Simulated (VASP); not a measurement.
OSZICAR of a VASP run on NbN (rock salt):

OSZICAR:
```
       N       E                     dE             d eps       ncg     rms          rms(c)
DAV:   1     0.188218108119E+03    0.18822E+03   -0.11317E+04  2704   0.164E+03
DAV:   2    -0.128408438050E+02   -0.20106E+03   -0.19408E+03  3015   0.540E+02
DAV:   3    -0.243441963526E+02   -0.11503E+02   -0.11034E+02  3751   0.110E+02
DAV:   4    -0.250879016072E+02   -0.74371E+00   -0.73147E+00  4185   0.273E+01
DAV:   5    -0.251112112504E+02   -0.23310E-01   -0.23302E-01  3908   0.387E+00    0.135E+01
DAV:   6    -0.219871227813E+02    0.31241E+01   -0.13962E+01  4420   0.388E+01    0.473E+00
DAV:   7    -0.218803246938E+02    0.10680E+00   -0.64521E-01  3684   0.947E+00    0.300E+00
DAV:   8    -0.218656682028E+02    0.14656E-01   -0.17936E-01  3774   0.436E+00    0.763E-01
DAV:   9    -0.218624234151E+02    0.32448E-02   -0.39392E-02  3757   0.199E+00    0.492E-01
DAV:  10    -0.218620935931E+02    0.32982E-03   -0.34082E-03  3658   0.778E-01    0.107E-01
DAV:  11    -0.218620400066E+02    0.53586E-04   -0.47797E-04  3640   0.231E-01    0.317E-02
DAV:  12    -0.218620397634E+02    0.24324E-06   -0.19773E-05  4003   0.592E-02    0.758E-03
DAV:  13    -0.218620399250E+02   -0.16162E-06   -0.12246E-06  4056   0.129E-02    0.454E-03
DAV:  14    -0.218620401395E+02   -0.21454E-06   -0.12831E-07  2056   0.659E-03    0.642E-04
DAV:  15    -0.218620401491E+02   -0.95704E-08   -0.23537E-08  1727   0.205E-03
   1 F= -.19977258E+02 E0= -.19977016E+02  d E =-.199773E+02
```

Problem. Which electronic solver shows in the log?

Solution. It is blocked Davidson (ALGO = Normal, or the opening steps of other solvers). The INCAR had ALGO = Normal.

Problem. Can the final energy be trusted as converged?

Solution. The run converged. It stopped with EDIFF = 1E-7, NELM = 100, NSW = 40 and EDIFFG = -0.01 after 1 ionic step (PBEsol GGA, plane waves, VASP's PBE PAW potentials (set 64)).

The compound is NbN in the rock salt structure, the cubic δ form, which competes with hexagonal ones. It was relaxed under an external pressure of 15 GPa, which this run applies too, so F and E0 in the last line are enthalpies: they include the pV term, which the electronic energy of -21.862 eV in the last DAV line doesn't. VASP warned that the highest band is occupied, so more bands are needed.
